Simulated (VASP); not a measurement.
Method: PBE GGA, VASP's PBE PAW potentials (set 64) (plane waves; VASP 6.6.1).

A VASP calculation is set up with these files.

### INCAR
```
ALGO = Normal
EDIFF = 1E-6
ENCUT = 400
GGA = PE
ISIF = 2
ISMEAR = 1
KGAMMA = .True.
KSPACING = 0.16
LASPH = .True.
LCHARG = .False.
LMAXMIX = 6
LREAL = .False.
LWAVE = .False.
NELM = 100
PREC = Accurate
SIGMA = 0.1
SYSTEM = Gd
```

POSCAR:
```
Gd
11.6624520
  0.1529697185  -0.2628514998   0.0000000000
  0.1529697185   0.2628514998   0.0000000000
  0.0000000000   0.0000000000   0.5000000000
Gd
2
direct
  0.3333330000   0.6666670000   0.2500000000
  0.6920380000   0.3587040000   0.7500000000
```

POTCAR, in this order: Gd_3 (PBE.64 set). Program: vasp_std.

The run wrote:

**OSZICAR**
```
       N       E                     dE             d eps       ncg     rms          rms(c)
DAV:   1     0.342248182190E+02    0.34225E+02   -0.78519E+03  8856   0.101E+03
DAV:   2    -0.768668569682E+01   -0.41912E+02   -0.40859E+02 10120   0.210E+02
DAV:   3    -0.910307478388E+01   -0.14164E+01   -0.13403E+01 11919   0.249E+01
DAV:   4    -0.912749281379E+01   -0.24418E-01   -0.24337E-01 10759   0.346E+00
DAV:   5    -0.912820910014E+01   -0.71629E-03   -0.71625E-03 13140   0.433E-01    0.226E+01
DAV:   6    -0.913128221686E+01   -0.30731E-02   -0.20046E-02  9858   0.114E+00    0.135E+01
DAV:   7    -0.914063058054E+01   -0.93484E-02   -0.35771E-02  9700   0.152E+00    0.207E-01
DAV:   8    -0.914030037505E+01    0.33021E-03   -0.20406E-03 10470   0.339E-01    0.551E-02
DAV:   9    -0.914030616697E+01   -0.57919E-05   -0.20089E-04 11113   0.105E-01    0.310E-02
DAV:  10    -0.914030133861E+01    0.48284E-05   -0.28919E-05 10549   0.382E-02    0.383E-02
DAV:  11    -0.914030252899E+01   -0.11904E-05   -0.43482E-06 10275   0.148E-02    0.106E-03
DAV:  12    -0.914030274141E+01   -0.21242E-06   -0.27129E-07  5810   0.414E-03
   1 F= -.91403027E+01 E0= -.91402296E+01  d E =-.219314E-03
```

OUTCAR:
```
------------------------ aborting loop because EDIFF is reached ----------------------------------------
  FORCE on cell =-STRESS in cart. coord.  units (eV):
  Direction    XX          YY          ZZ          XY          YZ          ZX
  --------------------------------------------------------------------------------------
  Total        0.5737772      0.7510198     -0.0640796     -0.1068390      0.0000000      0.0000000
  in kB       14.4134624     18.8658525     -1.6096989     -2.6838299      0.0000000      0.0000000
  external PRESSURE =      10.5565387 kB  Pullay stress =       0.0000000 kB
  volume of cell :       63.78
      direct lattice vectors                 reciprocal lattice vectors
     1.784002000 -3.065493000  0.000000000     0.280268744 -0.163105902  0.000000000
     1.784002000  3.065493000  0.000000000     0.280268744  0.163105902  0.000000000
     0.000000000  0.000000000  5.831226000     0.000000000  0.000000000  0.171490524
 POSITION                                       TOTAL-FORCE (eV/Angst)
 -----------------------------------------------------------------------------------
      1.78400      1.02183      1.45781         0.065045      0.009562      0.000000
      1.87453     -1.02183      4.37342        -0.065045     -0.009562     -0.000000
 -----------------------------------------------------------------------------------
    total drift:                                0.000004     -0.000000      0.000000
  FREE ENERGIE OF THE ION-ELECTRON SYSTEM (eV)
  ---------------------------------------------------
  free  energy   TOTEN  =        -9.1403027414 eV

  energy  without entropy=       -9.1400834279  energy(sigma->0) =       -9.14022964
```
(Selected blocks of OUTCAR.)

**OUTCAR**
```
 val. band max:        3.4142941305   @ k =   0.2308   0.1538   0.1429

 cond. band min:       3.4152872514   @ k =  -0.4615   0.2308   0.4286


 Fermi energy:         3.4144027371

 k-point     1 :       0.0000    0.0000    0.0000
  band No.  band energies     occupation
      1     -18.8369      2.00000
      2     -18.1295      2.00000
      3     -18.1083      2.00000
      4     -18.0229      2.00000
      5     -18.0144      2.00000
      6     -18.0056      2.00000
      7      -1.3711      2.00000
      8       1.2215      2.00000
      9       4.7395     -0.00000
     10       5.0652     -0.00000
     11       5.1120     -0.00000
     12       5.2562     -0.00000
     13       5.7346      0.00000

 k-point     2 :       0.0769   -0.0000    0.0000
  band No.  band energies     occupation
      1     -18.8209      2.00000
      2     -18.1669      2.00000
      3     -18.1208      2.00000
      4     -18.0503      2.00000
      5     -18.0235      2.00000
      6     -18.0206      2.00000
      7      -1.2187      2.00000
      8       1.3766      2.00000
      9       4.5527     -0.00000
     10       4.7033     -0.00000
     11       5.3341     -0.00000
     12       5.3974     -0.00000
     13       5.7035      0.00000

 k-point     3 :      -0.0000    0.0769    0.0000
  band No.  band energies     occupation
      1     -18.8222      2.00000
      2     -18.1526      2.00000
      3     -18.1350      2.00000
      4     -18.0618      2.00000
      5     -18.0192      2.00000
      6     -18.0118      2.00000
      7      -1.2195      2.00000
      8       1.3710      2.00000
      9       4.5224     -0.00000
     10       4.7444     -0.00000
     11       5.3114     -0.00000
     12       5.4288      0.00000
     13       5.5647      0.00000

 k-point     4 :       0.1538   -0.0000    0.0000
  band No.  band energies     occupation
      1     -18.7745      2.00000
      2     -18.2702      2.00000
      3     -18.1585      2.00000
...
```

The 4f electrons are frozen in the core of the lanthanide potential, so the 4f levels and their magnetism are missing. The run is not spin-polarised, whereas real Gd is ferromagnetic at low temperature. Gd is a metal: the tiny step between the printed band edges is only the spacing of levels on the k-mesh, not a gap.

The crystal is elemental Gd in a distorted hcp structure. The cell was not relaxed at this level and is slightly strained away from hexagonal symmetry, and atoms are displaced from their ideal sites. The run is one of a series of settings (KGAMMA = .TRUE., KSPACING = 0.16, KPOINTS file removed against the base run), some of them coarse on purpose.
